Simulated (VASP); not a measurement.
Method: LDA (Ceperley-Alder, Perdew-Zunger), VASP's LDA PAW potentials (set 64) (plane waves; VASP 6.6.1).

Input for VASP

**INCAR**
```
ALGO=Normal
EDIFF=1E-6
ENCUT=300
ISIF=2
ISMEAR=-1
LASPH=T
LCHARG=F
LMAXMIX=4
LREAL=F
LWAVE=F
NELM=100
PREC=Accurate
SIGMA=0.01
SYSTEM=As2Ru
```

**KPOINTS**
```
Automatic mesh
0
gamma
3 3 6
```

**POSCAR**
```
As2Ru
1
    5.4355600000     0.0000000000     0.0000000000
    0.0000000000     6.2059500000     0.0000000000
    0.0000000000     0.0000000000     3.0011500000
As Ru
4 2
Direct
  0.3375030000   0.8636740000   0.5010110000
  0.6697020000   0.1405460000   0.5222750000
  0.8343670000   0.6227710000   0.0076760000
  0.1727220000   0.3708370000   0.0013240000
  0.5018190000   0.5005820000   0.4911070000
 -0.0161120000   0.0015900000  -0.0233940000
```

POTCAR, in this order: As Ru_pv (LDA.64 set). Program: vasp_std.

The run wrote:

OUTCAR:
```
 ion  position               nearest neighbor table
   1  0.338  0.864  0.501-   5 2.42   2 2.49   6 2.54   6 2.63
   2  0.670  0.141  0.522-   6 2.35   5 2.42   1 2.49   6 2.52
   3  0.834  0.623  0.008-   4 2.41   5 2.44   6 2.49   5 2.50
   4  0.173  0.371  0.001-   3 2.41   5 2.45   5 2.49   6 2.51
   5  0.502  0.501  0.491-   2 2.42   1 2.42   3 2.44   4 2.45   4 2.49   3 2.50
   6  0.984  0.002  0.977-   2 2.35   3 2.49   4 2.51   2 2.52   1 2.54   1 2.63
  LATTYP: Found a simple orthorhombic cell.
 ALAT       =     3.0011500000
 B/A-ratio  =     1.8111590557
 C/A-ratio  =     2.0678573214
 Subroutine PRICEL returns:
 Original cell was already a primitive cell.
 Subroutine GETGRP returns: Found  1 space group operations
The static configuration has the point symmetry C_1 .
The dynamic configuration has the point symmetry C_1 .
 Subroutine INISYM returns: Found  1 space group operations
 Subroutine IBZKPT returns following result:
 Found     28 irreducible k-points:

 Following reciprocal coordinates:
            Coordinates               Weight
  0.000000  0.000000  0.000000      1.000000
  0.333333  0.000000  0.000000      2.000000
  0.000000  0.333333  0.000000      2.000000
...
```

File OSZICAR:
```
       N       E                     dE             d eps       ncg     rms          rms(c)
DAV:   1     0.255185057397E+03    0.25519E+03   -0.19160E+04  1888   0.105E+03
DAV:   2    -0.313933218194E+02   -0.28658E+03   -0.27752E+03  1856   0.310E+02
DAV:   3    -0.460886762197E+02   -0.14695E+02   -0.14260E+02  1932   0.623E+01
DAV:   4    -0.464080954724E+02   -0.31942E+00   -0.31786E+00  1864   0.858E+00
DAV:   5    -0.464161849576E+02   -0.80895E-02   -0.80859E-02  1952   0.132E+00    0.182E+01
DAV:   6    -0.457203514982E+02    0.69583E+00   -0.72207E+00  1884   0.193E+01    0.592E+00
DAV:   7    -0.453973871873E+02    0.32296E+00   -0.32761E+00  1852   0.129E+01    0.592E+00
DAV:   8    -0.452334760474E+02    0.16391E+00   -0.60308E-01  1740   0.588E+00    0.719E-01
DAV:   9    -0.452336513126E+02   -0.17527E-03   -0.56168E-02  2036   0.151E+00    0.410E-01
DAV:  10    -0.452320073978E+02    0.16439E-02   -0.91793E-03  2024   0.893E-01    0.241E-01
DAV:  11    -0.452315589700E+02    0.44843E-03   -0.40142E-03  1884   0.466E-01    0.834E-02
DAV:  12    -0.452315096786E+02    0.49291E-04   -0.43004E-04  1856   0.146E-01    0.212E-02
DAV:  13    -0.452315092761E+02    0.40245E-06   -0.20072E-05  1792   0.276E-02    0.671E-03
DAV:  14    -0.452315091241E+02    0.15196E-06   -0.32235E-06  1484   0.875E-03
   1 F= -.45231509E+02 E0= -.45231509E+02  d E =-.175798E-11
```

### OUTCAR
```
------------------------ aborting loop because EDIFF is reached ----------------------------------------
  FORCE on cell =-STRESS in cart. coord.  units (eV):
  Direction    XX          YY          ZZ          XY          YZ          ZX
  --------------------------------------------------------------------------------------
  Total       -2.7048561     -3.3526245     -3.4469678     -0.9928738     -0.3950345      0.6007074
  in kB      -42.8069687    -53.0585324    -54.5516051    -15.7131903     -6.2518034      9.5067763
  external PRESSURE =     -50.1390354 kB  Pullay stress =       0.0000000 kB
  volume of cell :      101.24
      direct lattice vectors                 reciprocal lattice vectors
     5.435560000  0.000000000  0.000000000     0.183973684  0.000000000  0.000000000
     0.000000000  6.205950000  0.000000000     0.000000000  0.161135684  0.000000000
     0.000000000  0.000000000  3.001150000     0.000000000  0.000000000  0.333205605
 POSITION                                       TOTAL-FORCE (eV/Angst)
 -----------------------------------------------------------------------------------
      1.83452      5.35992      1.50361        -0.993474      0.567701     -0.097509
      3.64021      0.87222      1.56743        -0.071021     -0.373926     -0.734299
      4.53525      3.86489      0.02304        -0.388649      1.356067     -0.311907
      0.93884      2.30140      0.00397         0.088931     -0.995773     -0.177463
      2.72767      3.10659      1.47389        -0.205222     -0.128702      0.369321
      5.34798      0.00987      2.93094         1.569435     -0.425367      0.951857
 -----------------------------------------------------------------------------------
    total drift:                               -0.000048      0.000721     -0.000157
  FREE ENERGIE OF THE ION-ELECTRON SYSTEM (eV)
  ---------------------------------------------------
  free  energy   TOTEN  =       -45.2315091241 eV

  energy  without entropy=      -45.2315091241  energy(sigma->0) =      -45.23150912
```
(Selected blocks of OUTCAR.)

At this cut-off the stress carries a Pulay error, which pulls relaxed volumes low.

The structure comes from a computed database's As2Ru entry (Pnnm). The cell was not relaxed at this level, atoms are displaced from their ideal sites.
